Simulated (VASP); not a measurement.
# LiC18 (P-62m) in VASP: further runs

Runs on LiC18. Level: PBE. Tasks: single point.

Everything below comes from runs of VASP 6.6.1. Logs are shortened: lines on timing, memory, paths and dates and some standing lists are left out, and cuts for length are marked.

## Step 1: The structure

It takes space group P-62m (No. 189, hexagonal). Conventional cell: a = 4.289 Å, b = 4.289 Å, c = 12.235 Å, α = 90.00°, β = 90.00°, γ = 120.00°. C (site symmetry m) has 3 C at 1.43 Å as nearest neighbours. Around C (site symmetry m) lie 3 C at 1.43 Å. C (site symmetry m2m) has 3 C at 1.43 Å as nearest neighbours. C (site symmetry -62m) has 3 C at 1.43 Å as nearest neighbours. C (site symmetry -6) is surrounded by 3 C at 1.43 Å. Li (site symmetry -62m) has 12 C at 2.39 Å as nearest neighbours.

The cell was built by a generator and needn't be a form met in nature.

## Step 2: Single point, PBE

The input, INCAR:

```
PREC     = Accurate       # precision mode
ENCUT    = 520            # plane-wave cutoff, eV
EDIFF    = 1E-6           # SCF threshold, eV
ISMEAR   = 1              # smearing method
SIGMA    = 0.1            # smearing width, eV
LREAL    = Auto         
LASPH    = T              # aspherical terms in the spheres
NELM     = 100            # most SCF steps
ALGO     = Normal         # electronic algorithm
ISIF     = 2              # what is computed and relaxed
LWAVE    = F              # write WAVECAR
LCHARG   = T              # write CHGCAR
GGA      = PE             # functional
LELF     = T              # ELF
LVHAR    = T            
NBANDS   = 52             # bands
```

The input, KPOINTS:

```
regular mesh
0
Gamma
  15 15 6
```

The input, POSCAR:

```
LiC18
1.0
    4.2891579587      0.0000000000      0.0000000000
   -2.1445789794      3.7145197531      0.0000000000
    0.0000000000      0.0000000000     12.2346790728
C Li
18 1
Direct
    0.3332544745      0.0000000000      0.1562170498
    0.0000000000      0.3332544745      0.1562170498
    0.6667455255      0.6667455255      0.1562170498
    0.6667454526      0.0000000000      0.1562175670
    0.0000000000      0.6667454526      0.1562175670
    0.3332545474      0.3332545474      0.1562175670
    0.6666692218      0.0000000000      0.5000000000
    0.3333307782      0.3333307782      0.5000000000
    1.0000000000      0.6666692218      0.5000000000
    1.0000000000      0.0000000000      0.5000000000
    0.3333333333      0.6666666667      0.5000000000
    0.6666666667      0.3333333333      0.5000000000
    0.3332544745      0.0000000000      0.8437829502
    0.0000000000      0.3332544745      0.8437829502
    0.6667455255      0.6667455255      0.8437829502
    0.6667454526      0.0000000000      0.8437824330
    0.0000000000      0.6667454526      0.8437824330
    0.3332545474      0.3332545474      0.8437824330
    0.0000000000      0.0000000000      0.0000000000
```

Potentials or basis: VASP PAW PBE potentials, release 64 (C, Li_sv).

The run is started by

```sh
> cat potpaw_PBE.64/C/POTCAR potpaw_PBE.64/Li_sv/POTCAR > POTCAR
> mpirun -np 1 vasp_std > vasp.out
```

OUTCAR:

```text
PREC = Accurate
   ENCUT = 520
   EDIFF = 1E-6
   ISMEAR = 1
   LREAL = Auto
   LASPH = T
   NELM = 100
   ISIF = 2
   GGA = PE

 ion  position               nearest neighbor table
   1  0.333  0.000  0.156-   5 1.43   6 1.43   4 1.43
   2  0.000  0.333  0.156-   4 1.43   6 1.43   5 1.43
   3  0.667  0.667  0.156-   5 1.43   4 1.43   6 1.43
   4  0.667  0.000  0.156-   2 1.43   3 1.43   1 1.43
   5  0.000  0.667  0.156-   1 1.43   3 1.43   2 1.43
   6  0.333  0.333  0.156-   2 1.43   1 1.43   3 1.43
[... 10 lines left out ...]
  17  0.000  0.667  0.844-  13 1.43  15 1.43  14 1.43
  18  0.333  0.333  0.844-  14 1.43  13 1.43  15 1.43
  19  0.000  0.000  0.000-

  LATTYP: Found a hexagonal cell.
 ALAT       =     4.2891579587
 C/A-ratio  =     2.8524664260

  Lattice vectors:

 A1 = (   4.2891579587,   0.0000000000,   0.0000000000)
 A2 = (  -2.1445789794,   3.7145197531,   0.0000000000)
 A3 = (   0.0000000000,   0.0000000000,  12.2346790728)

Analysis of symmetry for initial positions (statically):
=====================================================================
 Subroutine PRICEL returns:
 Original cell was already a primitive cell.

 Routine SETGRP: Setting up the symmetry group for a
 hexagonal supercell.

 Subroutine GETGRP returns: Found 12 space group operations
 (whereof 12 operations were pure point group operations)
 out of a pool of 24 trial point group operations.

The static configuration has the point symmetry D_3h.

Analysis of symmetry for dynamics (positions and initial velocities):
=====================================================================
 Subroutine PRICEL returns:
 Original cell was already a primitive cell.

 Routine SETGRP: Setting up the symmetry group for a
 hexagonal supercell.

 Subroutine GETGRP returns: Found 12 space group operations
 (whereof 12 operations were pure point group operations)
 out of a pool of 24 trial point group operations.

The dynamic configuration has the point symmetry D_3h.

 Subroutine INISYM returns: Found 12 space group operations
 (whereof 12 operations are pure point group operations),
 and found     1 'primitive' translations

----------------------------------------------------------------------------------------

                                     Primitive cell

  volume of cell :     194.9249

  direct lattice vectors                    reciprocal lattice vectors
     4.289157959  0.000000000  0.000000000     0.233145995  0.134606903  0.000000000
    -2.144578979  3.714519753  0.000000000     0.000000000  0.269213806  0.000000000
     0.000000000  0.000000000 12.234679073     0.000000000  0.000000000  0.081734878

  length of vectors
     4.289157959  4.289157959 12.234679073     0.269213806  0.269213806  0.081734878

  position of ions in fractional coordinates (direct lattice)
     0.333254475  0.000000000  0.156217050
     1.000000000  0.333254475  0.156217050
     0.666745525  0.666745525  0.156217050
     0.666745453  0.000000000  0.156217567
     1.000000000  0.666745453  0.156217567
     0.333254547  0.333254547  0.156217567
[... 11 lines left out ...]
     0.333254547  0.333254547  0.843782433
     0.000000000  0.000000000  0.000000000

  ion indices of the primitive-cell ions
   primitive index   ion index
                 1           1
                 2           2
                 3           3
                 4           4
                 5           5
                 6           6
[... 11 lines left out ...]
                18          18
                19          19

----------------------------------------------------------------------------------------

 KPOINTS: regular mesh

Automatic generation of k-mesh.
 Grid dimensions read from file:
 generate k-points for:   15   15    6

 Generating k-lattice:

  Cartesian coordinates                     Fractional coordinates (reciprocal lattice)
     0.015543066  0.008973794  0.000000000     0.066666667  0.000000000  0.000000000
     0.000000000  0.017947587  0.000000000     0.000000000  0.066666667  0.000000000
     0.000000000  0.000000000  0.013622480     0.000000000  0.000000000  0.166666667

  Length of vectors
     0.017947587  0.017947587  0.013622480

  Shift w.r.t. Gamma in fractional coordinates (k-lattice)
     0.000000000  0.000000000  0.000000000

 Subroutine IBZKPT returns following result:
 ===========================================

 Found    108 irreducible k-points:

 Following reciprocal coordinates:
            Coordinates               Weight
  0.000000  0.000000  0.000000      1.000000
  0.066667  0.000000  0.000000      6.000000
  0.133333  0.000000  0.000000      6.000000
  0.200000  0.000000  0.000000      6.000000
  0.266667  0.000000  0.000000      6.000000
  0.333333  0.000000  0.000000      6.000000
[... 16 lines left out ...]
  0.333333  0.200000  0.000000     12.000000
  0.400000  0.200000  0.000000      6.000000
 [... further k-points ...]
   k-points           NKPTS =    108   k-points in BZ     NKDIM =    108   number of bands    NBANDS=     52
   number of dos      NEDOS =    301   number of ions     NIONS =     19
   total plane-waves  NPLWV =  98304
   dimension x,y,z NGX =    32 NGY =   32 NGZ =   96
   dimension x,y,z NGXF=    64 NGYF=   64 NGZF=  192
   ions per type =              18   1
   NGX,Y,Z   is equivalent  to a cutoff of  12.40, 12.40, 13.04 a.u.
   NGXF,Y,Z  is equivalent  to a cutoff of  24.81, 24.81, 26.09 a.u.
 SYSTEM =  unknown system
   PREC   = accura    normal or accurate (medium, high low for compatibility)
   ISTART =      0    job   : 0-new  1-cont  2-samecut
   ICHARG =      2    charge: 1-file 2-atom 10-const
   ISPIN  =      1    spin polarized calculation?
   LNONCOLLINEAR =      F non collinear calculations
   LSORBIT =      F    spin-orbit coupling
   LASPH  =      T    aspherical Exc in radial PAW
   ENCUT  =  520.0 eV  38.22 Ry    6.18 a.u.   7.97  7.97 22.75*2*pi/ulx,y,z
   NELM   =    100;   NELMIN=  2; NELMDL= -5     # of ELM steps
   EDIFF  = 0.1E-05   stopping-criterion for ELM
   LREAL  =      T    real-space projection
   EDIFFG = 0.1E-04   stopping-criterion for IOM
   NSW    =      0    number of steps for IOM
   IBRION =     -1    ionic relax: 0-MD 1-quasi-New 2-CG
   NFREE  =      0    steps in history (QN), initial steepest desc. (CG)
   ISIF   =      2    stress and relaxation
   ISYM   =      2    0-nonsym 1-usesym 2-fastsym
   POTIM  = 0.5000    time-step for ionic-motion
   TEBEG  =    0.0;   TEEND  =   0.0 temperature during run
   PSTRESS=    0.0 pullay stress
   NELECT =      75.0000    total number of electrons
   NUPDOWN=      -1.0000    fix difference up-down
   EMIN   =  10.00;   EMAX   =-10.00  energy-range for DOS
   EFERMI =   0.00;   METHOD = LEGACY
   ISMEAR =     1;   SIGMA  =   0.10  broadening in eV -4-tet -1-fermi 0-gaus
   EFERMI_NEDOS =   21; number of points for ismear=-14 and -15
   IALGO  =     38    algorithm
   IMIX   =      4    mixing-type and parameters
     AMIX     =   0.40;   BMIX     =  1.00
     AMIX_MAG =   1.60;   BMIX_MAG =  1.00
  volume/ion in A,a.u.               =      10.26        69.23
  Fermi-wavevector in a.u.,A,eV,Ry     =   1.190710  2.250116 19.290222  1.417791
  Thomas-Fermi vector in A             =   2.326789
   LORBIT       =      0    0 simple, 1 ext, 2 COOP (PROOUT), +10 PAW based schemes
   GGA     = PE    functional components
   LHFCALC =     F    Hartree Fock is set to
   AEXX    =    0.0000 exact exchange contribution
   IVDW    =     0    specifies the selected vdW correction
   LEPSILON=     F    determine dielectric tensor
   LRPA    =     F    only Hartree local field effects (RPA)
 non-spin polarized calculation
 Methfessel and Paxton  Order N= 1 SIGMA  =   0.10
  energy-cutoff  :      520.00
  volume of cell :      194.92
 maximum number of plane-waves:      5292
 NGX is ok and might be reduce to    32
   NGX = 15   NGY = 15   NGZ = 45

 number of electron      75.0000012 magnetization

 Free energy of the ion-electron system (eV)
  ---------------------------------------------------
  ext. energy  EPLUGINS =         0.00000000
  ---------------------------------------------------
  free energy    TOTEN  =      -168.09580246 eV

  energy without entropy =     -168.09569503  energy(sigma->0) =     -168.09576665

 E-fermi :   4.4261     XC(G=0):  -9.2003

 val. band max:        4.4112733264   @ k =   0.2000   0.0667   0.5000
 cond. band min:       4.4345854497   @ k =   0.0667   0.0000   0.5000
 fundamental gap:      0.0233121233
 Fermi energy:         4.4260725822

 k-point     1 :       0.0000    0.0000    0.0000
  band No.  band energies     occupation
      1     -43.5846      2.00000
      2     -16.2257      2.00000
      3     -16.1842      2.00000
      4     -15.5278      2.00000
      5      -9.4089      2.00000
      6      -9.4089      2.00000
[... 41 lines left out ...]
     48      11.4226      0.00000
     49      11.4860      0.00000

 k-point     2 :       0.0667    0.0000    0.0000
  band No.  band energies     occupation
      1     -43.5846      2.00000
      2     -16.1909      2.00000
      3     -16.1493      2.00000
      4     -15.4930      2.00000
      5      -9.9321      2.00000
      6      -9.8851      2.00000
[... 41 lines left out ...]
     48      11.5054      0.00000
     49      11.5661      0.00000

 k-point     3 :       0.1333    0.0000    0.0000
  band No.  band energies     occupation
      1     -43.5846      2.00000
      2     -16.0864      2.00000
      3     -16.0448      2.00000
      4     -15.3888      2.00000
      5     -10.6613      2.00000
      6     -10.6165      2.00000
[... 1081 lines left out ...]
     48      10.2710      0.00000
     49      10.4644      0.00000

 k-point    24 :       0.4000    0.2000    0.0000
  band No.  band energies     occupation
      1     -43.5845      2.00000
      2     -14.1017      2.00000
      3     -14.0795      2.00000
      4     -14.0150      2.00000
      5     -13.9526      2.00000
      6     -13.3663      2.00000
[... 41 lines left out ...]
     48       9.5688      0.00000
     49      10.2534      0.00000

 [... further k-points ...]

 [bands above 49 left out]

------------------------ aborting loop because EDIFF is reached ----------------------------------------

  FORCE on cell =-STRESS in cart. coord.  units (eV):
  Direction    XX          YY          ZZ          XY          YZ          ZX
  --------------------------------------------------------------------------------------
  -------------------------------------------------------------------------------------
  Total        0.6064993      0.6064993     -0.0978506     -0.0000000      0.0000000      0.0000000
  in kB        4.9850970      4.9850970     -0.8042791     -0.0000000      0.0000000      0.0000000
  external PRESSURE =       3.0553050 kB  Pullay stress =       0.0000000 kB

 VOLUME and BASIS-vectors are now :
 -----------------------------------------------------------------------------
  energy-cutoff  :      520.00
  volume of cell :      194.92
      direct lattice vectors                 reciprocal lattice vectors
     4.289157959  0.000000000  0.000000000     0.233145995  0.134606903  0.000000000
    -2.144578979  3.714519753  0.000000000     0.000000000  0.269213806  0.000000000
     0.000000000  0.000000000 12.234679073     0.000000000  0.000000000  0.081734878

 POSITION                                       TOTAL-FORCE (eV/Angst)
 -----------------------------------------------------------------------------------
      1.42938      0.00000      1.91127         0.002101      0.000000     -0.000460
     -0.71469      1.23788      1.91127        -0.001050      0.001819     -0.000460
      1.42989      2.47664      1.91127        -0.001050     -0.001819     -0.000460
      2.85978      0.00000      1.91127        -0.002099      0.000000     -0.000426
     -1.42989      2.47664      1.91127         0.001049     -0.001817     -0.000426
      0.71469      1.23788      1.91127         0.001049      0.001817     -0.000426
[... 11 lines left out ...]
      0.71469      1.23788     10.32341         0.001049      0.001817      0.000426
      0.00000      0.00000      0.00000        -0.000000      0.000000     -0.000000
 -----------------------------------------------------------------------------------
    total drift:                                0.000000      0.000000      0.000000

  FREE ENERGIE OF THE ION-ELECTRON SYSTEM (eV)
  ---------------------------------------------------
  free  energy   TOTEN  =      -168.0958024550 eV

  energy  without entropy=     -168.0956950307  energy(sigma->0) =     -168.09576665
```

Wall time 18 min (1 thread of Intel Xeon Platinum 8488C (Sapphire Rapids), shared host); peak memory 0.72 GiB.

Results:

* Free energy: -168.0958 eV
* Band gap on the k mesh: none (metal or under the smearing width)

Forces on the atoms (eV/Å):
```
C    0.002  0.000  0.000
C   -0.001  0.002  0.000
C   -0.001 -0.002  0.000
C   -0.002  0.000  0.000
C    0.001 -0.002  0.000
C    0.001  0.002  0.000
C   -0.001  0.000  0.000
C    0.001  0.001  0.000
C    0.001 -0.001  0.000
C    0.000  0.000  0.000
C    0.000  0.000  0.000
C    0.000  0.000  0.000
C    0.002  0.000  0.000
C   -0.001  0.002  0.000
C   -0.001 -0.002  0.000
C   -0.002  0.000  0.000
C    0.001 -0.002  0.000
C    0.001  0.002  0.000
Li   0.000  0.000  0.000
```

Caveat: the cutoff is under 1.25 times the usual one of these potentials, so pressure, stress and relaxed cells hold a basis-set (Pulay) error.

## Step 3: Single point, PBE

This run uses another cell than the first one, of 8.61 Å³/atom, 0.839 times its volume.

The input, INCAR:

```
SYSTEM = LiC18
PREC     = Accurate       ! precision mode
ENCUT    = 520            ! plane-wave cutoff, eV
EDIFF    = 1E-6           ! SCF threshold, eV
ISMEAR   = 1              ! smearing method
SIGMA    = 0.1            ! smearing width, eV
LREAL    = Auto         
LASPH    = .TRUE.         ! aspherical terms in the spheres
NELM     = 100            ! most SCF steps
ALGO     = Normal         ! electronic algorithm
ISIF     = 2              ! what is computed and relaxed
LWAVE    = .FALSE.        ! write WAVECAR
LCHARG   = .FALSE.        ! write CHGCAR
GGA      = PE             ! functional
NBANDS   = 52             ! bands
```

The input, KPOINTS:

```
Automatic mesh
0
G
  15 15 6
  0 0 0
```

The input, POSCAR:

```
LiC18
1.0
    4.2608449866      0.0000000000      0.0000000000
   -2.1304224933      3.6900000000      0.0000000000
    0.0000000000      0.0000000000     10.4000000000
C Li
18 1
Direct
    0.3333333333      0.0000000000      0.1778846154
    0.0000000000      0.3333333333      0.1778846154
    0.6666666667      0.6666666667      0.1778846154
    0.6666666667      0.0000000000      0.1778846154
    0.0000000000      0.6666666667      0.1778846154
    0.3333333333      0.3333333333      0.1778846154
    0.6666666667      0.0000000000      0.5000000000
    0.3333333333      0.3333333333      0.5000000000
    1.0000000000      0.6666666667      0.5000000000
    1.0000000000      0.0000000000      0.5000000000
    0.3333333333      0.6666666667      0.5000000000
    0.6666666667      0.3333333333      0.5000000000
    0.3333333333      0.0000000000      0.8221153846
    0.0000000000      0.3333333333      0.8221153846
    0.6666666667      0.6666666667      0.8221153846
    0.6666666667      0.0000000000      0.8221153846
    0.0000000000      0.6666666667      0.8221153846
    0.3333333333      0.3333333333      0.8221153846
    0.0000000000      0.0000000000      0.0000000000
```

Potentials or basis: VASP PAW PBE potentials, release 64 (C, Li_sv).

The run is started by

```sh
> cat potpaw_PBE.64/C/POTCAR potpaw_PBE.64/Li_sv/POTCAR > POTCAR
> mpirun -np 1 vasp_std > vasp.out
```

Wall time 19 min (1 thread of Intel Xeon Platinum 8488C (Sapphire Rapids), shared host); peak memory 0.63 GiB.

Results (log left out):

```yaml
Free_energy: -167.8484 eV
Largest_force: 0.024 eV/Å
Band_gap_on_the_k_mesh: none (metal or under the smearing width)
```

Forces on the atoms (eV/Å):
```
C   -0.022  0.000 -0.011
C    0.011 -0.019 -0.011
C    0.011  0.019 -0.011
C    0.021  0.000  0.001
C   -0.011  0.018  0.001
C   -0.011 -0.018  0.001
C   -0.003  0.000  0.000
C    0.002  0.003  0.000
C    0.002 -0.003  0.000
C    0.000  0.000  0.000
C    0.000  0.000  0.000
C    0.000  0.000  0.000
C   -0.022  0.000  0.011
C    0.011 -0.019  0.011
C    0.011  0.019  0.011
C    0.021  0.000 -0.001
C   -0.011  0.018 -0.001
C   -0.011 -0.018 -0.001
Li   0.000  0.000  0.000
```

Levels at points of the mesh, in eV from the Fermi level:
```
           k point  band 34  band 35  band 36  band 37  band 38  band 39  band 40  band 41
(0.00, 0.00, 0.00)    -1.48    -1.48    -1.40    -1.40    -1.09    -1.09    -0.63    -0.63
(0.00, 0.00, 0.50)    -1.57    -1.57    -1.19    -1.19    -1.01    -1.01    -0.64    -0.63
```

Caveat: the cutoff is under 1.25 times the usual one of these potentials, so pressure, stress and relaxed cells hold a basis-set (Pulay) error.
